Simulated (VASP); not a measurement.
# ScRhN2 (alpha-NaFeO2 type (invented)) (R-3m) in VASP: notebook

ScRhN2 (alpha-NaFeO2 type (invented)) is run at these levels: PBEsol; tasks: single point.

All numbers are computed with VASP 6.6.1; they aren't measurements. Logs are shortened: lines on timing, memory, paths and dates and some standing lists are left out, and cuts for length are marked.

## (1) The cell of the first run

The structure is trigonal, space group R-3m (No. 166). Conventional cell: a = 3.065 Å, b = 3.065 Å, c = 15.017 Å, α = 90.00°, β = 90.00°, γ = 120.00°. Within 2.9 Å of Sc (site symmetry -3m) lie 6 N at 2.17 Å. Within 2.9 Å of Rh (site symmetry -3m) lie 6 N at 2.17 Å. N (site symmetry 3m) has 3 Sc at 2.17 Å and 3 Rh at 2.17 Å within 2.9 Å.

## (2) Single point, PBEsol

The input, INCAR:

```
SYSTEM = ScRhN2
ALGO = Normal
EDIFF = 1E-6
ENCUT = 520
GGA = PS
ISIF = 2
ISMEAR = 0
LASPH = .True.
LCHARG = .True.
LELF = .True.
LREAL = .False.
LVHAR = .True.
LWAVE = .False.
NBANDS = 26
NELM = 100
PREC = Accurate
SIGMA = 0.1
```

The input, KPOINTS:

```
k-points
0
Gamma
  9 9 9
  0 0 0
```

The input, POSCAR:

```
ScRhN2
1.0
    1.5326540000      0.8848780000      5.0056270000
   -1.5326540000      0.8848780000      5.0056270000
    0.0000000000     -1.7697560000      5.0056270000
Sc Rh N
1 1 2
Direct
    1.0000000000      0.0000000000      0.0000000000
    0.5000000000      0.5000000000      0.5000000000
    0.2500000000      0.2500000000      0.2500000000
    0.7500000000      0.7500000000      0.7500000000
```

Potentials or basis: VASP PAW PBE potentials, release 64 (Sc_sv, Rh_pv, N).

The run is started by

```sh
> cat potpaw_PBE.64/Sc_sv/POTCAR potpaw_PBE.64/Rh_pv/POTCAR potpaw_PBE.64/N/POTCAR > POTCAR
> mpirun -np 1 vasp_std > vasp.out
```

OUTCAR:

```text
SYSTEM = ScRhN2
   EDIFF = 1E-6
   ENCUT = 520
   GGA = PS
   ISIF = 2
   ISMEAR = 0
   LASPH = .True.
   LREAL = .False.
   NELM = 100
   PREC = Accurate

 ion  position               nearest neighbor table
   1  0.000  0.000  0.000-   4 2.17   3 2.17   4 2.17   4 2.17   3 2.17   3 2.17   2 3.07   2 3.07
                             2 3.07   2 3.07   2 3.07   2 3.07
   2  0.500  0.500  0.500-   3 2.17   4 2.17   3 2.17   3 2.17   4 2.17   4 2.17   1 3.07   1 3.07
                             1 3.07   1 3.07   1 3.07   1 3.07
   3  0.250  0.250  0.250-   1 2.17   2 2.17   1 2.17   1 2.17   2 2.17   2 2.17
   4  0.750  0.750  0.750-   2 2.17   1 2.17   2 2.17   2 2.17   1 2.17   1 2.17

  LATTYP: Found a trigonal (rhomboedric) cell.
 ALAT       =     5.3092691608
 COS(alpha) =     0.8333333311

  Lattice vectors:

 A1 = (   1.5326540000,   0.8848780000,   5.0056270000)
 A2 = (  -1.5326540000,   0.8848780000,   5.0056270000)
 A3 = (   0.0000000000,  -1.7697560000,   5.0056270000)

Analysis of symmetry for initial positions (statically):
=====================================================================
 Subroutine PRICEL returns:
 Original cell was already a primitive cell.

 Routine SETGRP: Setting up the symmetry group for a
 trigonal (rhombohedral) supercell.

 Subroutine GETGRP returns: Found 12 space group operations
 (whereof 12 operations were pure point group operations)
 out of a pool of 12 trial point group operations.

The static configuration has the point symmetry D_3d.

Analysis of symmetry for dynamics (positions and initial velocities):
=====================================================================
 Subroutine PRICEL returns:
 Original cell was already a primitive cell.

 Routine SETGRP: Setting up the symmetry group for a
 trigonal (rhombohedral) supercell.

 Subroutine GETGRP returns: Found 12 space group operations
 (whereof 12 operations were pure point group operations)
 out of a pool of 12 trial point group operations.

The dynamic configuration has the point symmetry D_3d.

 Subroutine INISYM returns: Found 12 space group operations
 (whereof 12 operations are pure point group operations),
 and found     1 'primitive' translations

----------------------------------------------------------------------------------------

                                     Primitive cell

  volume of cell :      40.7321

  direct lattice vectors                    reciprocal lattice vectors
     1.532654000  0.884878000  5.005627000     0.326231491  0.188349882  0.066591724
    -1.532654000  0.884878000  5.005627000    -0.326231491  0.188349882  0.066591724
     0.000000000 -1.769756000  5.005627000     0.000000000 -0.376699764  0.066591724

  length of vectors
     5.309269161  5.309269161  5.309269061     0.382540353  0.382540353  0.382540416

  position of ions in fractional coordinates (direct lattice)
     0.000000000  0.000000000  0.000000000
     0.500000000  0.500000000  0.500000000
     0.250000000  0.250000000  0.250000000
     0.750000000  0.750000000  0.750000000

  ion indices of the primitive-cell ions
   primitive index   ion index
                 1           1
                 2           2
                 3           3
                 4           4

----------------------------------------------------------------------------------------

 KPOINTS: k-points

Automatic generation of k-mesh.
 Grid dimensions read from file:
 generate k-points for:    9    9    9

 Generating k-lattice:

  Cartesian coordinates                     Fractional coordinates (reciprocal lattice)
     0.036247943  0.020927765  0.007399080     0.111111111 -0.000000000 -0.000000000
    -0.036247943  0.020927765  0.007399080    -0.000000000  0.111111111 -0.000000000
     0.000000000 -0.041855529  0.007399080    -0.000000000 -0.000000000  0.111111111

  Length of vectors
     0.042504484  0.042504484  0.042504491

  Shift w.r.t. Gamma in fractional coordinates (k-lattice)
     0.000000000  0.000000000  0.000000000

 Subroutine IBZKPT returns following result:
 ===========================================

 Found     85 irreducible k-points:

 Following reciprocal coordinates:
            Coordinates               Weight
  0.000000  0.000000  0.000000      1.000000
  0.111111 -0.000000  0.000000      6.000000
  0.222222  0.000000  0.000000      6.000000
  0.333333 -0.000000  0.000000      6.000000
  0.444444  0.000000  0.000000      6.000000
  0.111111  0.111111  0.000000      6.000000
[... 16 lines left out ...]
 -0.333333  0.333333  0.000000      6.000000
  0.444444  0.444444  0.000000      6.000000
 [... further k-points ...]
   k-points           NKPTS =     85   k-points in BZ     NKDIM =     85   number of bands    NBANDS=     26
   number of dos      NEDOS =    301   number of ions     NIONS =      4
   total plane-waves  NPLWV =  64000
   dimension x,y,z NGX =    40 NGY =   40 NGZ =   40
   dimension x,y,z NGXF=    80 NGYF=   80 NGZF=   80
   ions per type =               1   1   2
   NGX,Y,Z   is equivalent  to a cutoff of  12.52, 12.52, 12.52 a.u.
   NGXF,Y,Z  is equivalent  to a cutoff of  25.05, 25.05, 25.05 a.u.
 SYSTEM =  ScRhN2
   PREC   = accura    normal or accurate (medium, high low for compatibility)
   ISTART =      0    job   : 0-new  1-cont  2-samecut
   ICHARG =      2    charge: 1-file 2-atom 10-const
   ISPIN  =      1    spin polarized calculation?
   LNONCOLLINEAR =      F non collinear calculations
   LSORBIT =      F    spin-orbit coupling
   LASPH  =      T    aspherical Exc in radial PAW
   ENCUT  =  520.0 eV  38.22 Ry    6.18 a.u.   9.87  9.87  9.87*2*pi/ulx,y,z
   NELM   =    100;   NELMIN=  2; NELMDL= -5     # of ELM steps
   EDIFF  = 0.1E-05   stopping-criterion for ELM
   LREAL  =      F    real-space projection
   EDIFFG = 0.1E-04   stopping-criterion for IOM
   NSW    =      0    number of steps for IOM
   IBRION =     -1    ionic relax: 0-MD 1-quasi-New 2-CG
   NFREE  =      0    steps in history (QN), initial steepest desc. (CG)
   ISIF   =      2    stress and relaxation
   ISYM   =      2    0-nonsym 1-usesym 2-fastsym
   POTIM  = 0.5000    time-step for ionic-motion
   TEBEG  =    0.0;   TEEND  =   0.0 temperature during run
   PSTRESS=    0.0 pullay stress
   NELECT =      36.0000    total number of electrons
   NUPDOWN=      -1.0000    fix difference up-down
   EMIN   =  10.00;   EMAX   =-10.00  energy-range for DOS
   EFERMI =   0.00;   METHOD = LEGACY
   ISMEAR =     0;   SIGMA  =   0.10  broadening in eV -4-tet -1-fermi 0-gaus
   EFERMI_NEDOS =   21; number of points for ismear=-14 and -15
   IALGO  =     38    algorithm
   IMIX   =      4    mixing-type and parameters
     AMIX     =   0.40;   BMIX     =  1.00
     AMIX_MAG =   1.60;   BMIX_MAG =  1.00
  volume/ion in A,a.u.               =      10.18        68.72
  Fermi-wavevector in a.u.,A,eV,Ry     =   1.571074  2.968899 33.582890  2.468273
  Thomas-Fermi vector in A             =   2.672712
   LORBIT       =      0    0 simple, 1 ext, 2 COOP (PROOUT), +10 PAW based schemes
   GGA     = PS    functional components
   LHFCALC =     F    Hartree Fock is set to
   AEXX    =    0.0000 exact exchange contribution
   IVDW    =     0    specifies the selected vdW correction
   LEPSILON=     F    determine dielectric tensor
   LRPA    =     F    only Hartree local field effects (RPA)
 non-spin polarized calculation
 Gauss-broadening in eV      SIGMA  =   0.10
  energy-cutoff  :      520.00
  volume of cell :       40.73
 maximum number of plane-waves:      1107
   NGX = 19   NGY = 19   NGZ = 19

 number of electron      35.9999999 magnetization

 Free energy of the ion-electron system (eV)
  ---------------------------------------------------
  ext. energy  EPLUGINS =         0.00000000
  ---------------------------------------------------
  free energy    TOTEN  =       -34.99022648 eV

  energy without entropy =      -34.98815322  energy(sigma->0) =      -34.98918985

 E-fermi :   9.0131     XC(G=0): -13.2659

 val. band max:        9.0040968079   @ k =   0.2222   0.1111   0.1111
 cond. band min:       9.1238899930   @ k =   0.1111  -0.0000   0.0000
 fundamental gap:      0.1197931852
 Fermi energy:         9.0130675331

 k-point     1 :       0.0000    0.0000    0.0000
  band No.  band energies     occupation
      1     -39.8241      2.00000
      2     -38.0378      2.00000
      3     -37.7260      2.00000
      4     -37.7260      2.00000
      5     -18.7970      2.00000
      6     -18.2878      2.00000
[... 18 lines left out ...]
     25      15.3785      0.00000
     26      15.5969      0.00000

 k-point     2 :       0.1111   -0.0000    0.0000
  band No.  band energies     occupation
      1     -39.8121      2.00000
      2     -38.0347      2.00000
      3     -37.7445      2.00000
      4     -37.7305      2.00000
      5     -18.7751      2.00000
      6     -18.3830      2.00000
[... 18 lines left out ...]
     25      14.9686      0.00000
     26      15.4943      0.00000

 k-point     3 :       0.2222    0.0000    0.0000
  band No.  band energies     occupation
      1     -39.7816      2.00000
      2     -38.0268      2.00000
      3     -37.7911      2.00000
      4     -37.7418      2.00000
      5     -18.7206      2.00000
      6     -18.6144      2.00000
[... 18 lines left out ...]
     25      15.2591      0.00000
     26      16.3851      0.00000

 k-point     4 :       0.3333   -0.0000    0.0000
  band No.  band energies     occupation
      1     -39.7466      2.00000
      2     -38.0179      2.00000
      3     -37.8437      2.00000
      4     -37.7546      2.00000
      5     -18.8714      2.00000
      6     -18.6509      2.00000
[... 18 lines left out ...]
     25      15.0026      0.00000
     26      17.8430      0.00000
[... 496 lines left out ...]
      1     -39.7125      2.00000
      2     -38.0102      2.00000
      3     -37.8596      2.00000
      4     -37.8013      2.00000
      5     -18.9251      2.00000
      6     -18.6370      2.00000
[... 18 lines left out ...]
     25      15.6504      0.00000
     26      18.0334      0.00000

 k-point    23 :      -0.3333    0.3333    0.0000
  band No.  band energies     occupation
      1     -39.7064      2.00000
      2     -38.0087      2.00000
      3     -37.8364      2.00000
      4     -37.8357      2.00000
      5     -18.8095      2.00000
      6     -18.8073      2.00000
[... 18 lines left out ...]
     25      15.4102      0.00000
     26      19.6366      0.00000

 k-point    24 :       0.4444    0.4444    0.0000
  band No.  band energies     occupation
      1     -39.7224      2.00000
      2     -38.0128      2.00000
      3     -37.8790      2.00000
      4     -37.7630      2.00000
      5     -19.0244      2.00000
      6     -18.6027      2.00000
[... 18 lines left out ...]
     25      15.6853      0.00000
     26      16.0393      0.00000

 [... further k-points ...]

------------------------ aborting loop because EDIFF is reached ----------------------------------------

  FORCE on cell =-STRESS in cart. coord.  units (eV):
  Direction    XX          YY          ZZ          XY          YZ          ZX
  --------------------------------------------------------------------------------------
  -------------------------------------------------------------------------------------
  Total        2.7240806      2.7240794     -5.1374038      0.0000000      0.0000000      0.0000000
  in kB      107.1502736    107.1502252   -202.0770687      0.0000000      0.0000000      0.0000000
  external PRESSURE =       4.0744767 kB  Pullay stress =       0.0000000 kB

 VOLUME and BASIS-vectors are now :
 -----------------------------------------------------------------------------
  energy-cutoff  :      520.00
  volume of cell :       40.73
      direct lattice vectors                 reciprocal lattice vectors
     1.532654000  0.884878000  5.005627000     0.326231491  0.188349882  0.066591724
    -1.532654000  0.884878000  5.005627000    -0.326231491  0.188349882  0.066591724
     0.000000000 -1.769756000  5.005627000     0.000000000 -0.376699764  0.066591724

 POSITION                                       TOTAL-FORCE (eV/Angst)
 -----------------------------------------------------------------------------------
      0.00000      0.00000      0.00000         0.000000     -0.000000      0.000000
      0.00000      0.00000      7.50844         0.000000     -0.000000      0.000000
      0.00000      0.00000      3.75422         0.000000     -0.000000     -1.342443
      0.00000      0.00000     11.26266         0.000000      0.000000      1.342443
 -----------------------------------------------------------------------------------
    total drift:                                0.000000      0.000000      0.000000

  FREE ENERGIE OF THE ION-ELECTRON SYSTEM (eV)
  ---------------------------------------------------
  free  energy   TOTEN  =       -34.9902264761 eV

  energy  without entropy=      -34.9881532173  energy(sigma->0) =      -34.98918985
```

Wall time 2.8 min (1 thread of Intel Xeon Platinum 8259CL at 2.50GHz (Skylake/Cascade Lake), shared host); peak memory 0.3 GiB.

Results:

```
Free energy            : -34.9902 eV
Pressure               : 0.4 GPa
Largest force          : 1.342 eV/Å
Band gap on the k mesh : zero (bands 18 and 19 overlap by 0.14 eV)
```

Forces in eV/Å, atoms in the order of the input:
```
Sc   0.000  0.000  0.000
Rh   0.000  0.000  0.000
N    0.000  0.000 -1.342
N    0.000  0.000  1.342
```

Caveat: the stress differs along the axes, from -20 to 11 GPa; the PAW data sets were made with another functional, which shifts forces and pressure a little.

(Part 1 of 2 ends here.)

The gap in the log of VASP goes by the Fermi energy; the results here count the filled bands.